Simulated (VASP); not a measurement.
Given:

```yaml
crystal:
  lattice:
    - [0.00000, 3.07831, 3.07831]
    - [3.07831, 0.00000, 3.07831]
    - [12.30279, 12.30279, 0.01046]
  atoms:
    - { symbol: Ga, position: [0.00008, 0.00008, 0.99994] }
    - { symbol: Sb, position: [0.25158, 0.25158, 0.06132] }
    - { symbol: Sb, position: [0.25047, 0.25047, 0.31215] }
    - { symbol: Sb, position: [0.24968, 0.24968, 0.56274] }
    - { symbol: Sb, position: [0.24864, 0.24864, 0.81352] }
    - { symbol: Al, position: [0.00085, 0.00085, 0.24936] }
    - { symbol: Al, position: [0.99996, 0.99996, 0.50003] }
    - { symbol: Al, position: [0.99874, 0.99874, 0.75095] }
```

Computed with PBEsol GGA, VASP's PBE PAW potentials (set 64) (plane waves; VASP 6.6.1). Numerical set-up: 400 eV cut-off, 7×7×2 Γ-centred mesh, tetrahedra with Blöchl corrections, potentials Ga_d Sb Al.

Unless said otherwise, spin-orbit coupling is left out, though it shifts the bands of the heavy elements here.

Problem. Tabulate the total density of states (states/eV per cell) against energy (eV; zero at the valence-band maximum or, without a gap, the Fermi level).

Solution. 
```
E (eV) | DOS (states/eV)
    -9.97 | ########### 2.70
    -9.36 | ############################# 7.19
    -8.76 | ## 0.61
    -8.25 |  0.00
    -7.65 |  0.00
    -7.04 |  0.00
    -6.53 |  0.00
    -5.93 | ######### 2.30
    -5.32 | ########################## 6.56
    -4.71 | ########### 2.80
    -4.11 | ##### 1.23
    -3.60 | ### 0.84
    -3.00 | ###################### 5.63
    -2.39 | ######################### 6.39
    -1.88 | ############################## 7.57
    -1.28 | ######################### 6.42
    -0.67 | ######### 2.39
    -0.06 | # 0.16
     0.54 |  0.00
     1.05 | # 0.37
     1.66 | ###################### 5.45
```
The table stops here because the run held only 26 bands for 42 electrons, too few to give the full density of states higher in the conduction band.
Within 2 eV below the valence-band maximum the largest weight inside VASP's projection spheres is Sb p.

The structure was generated: Al3GaSb4 was put into an ordered model structure (R3m), which need not be its known phase. It was relaxed first.
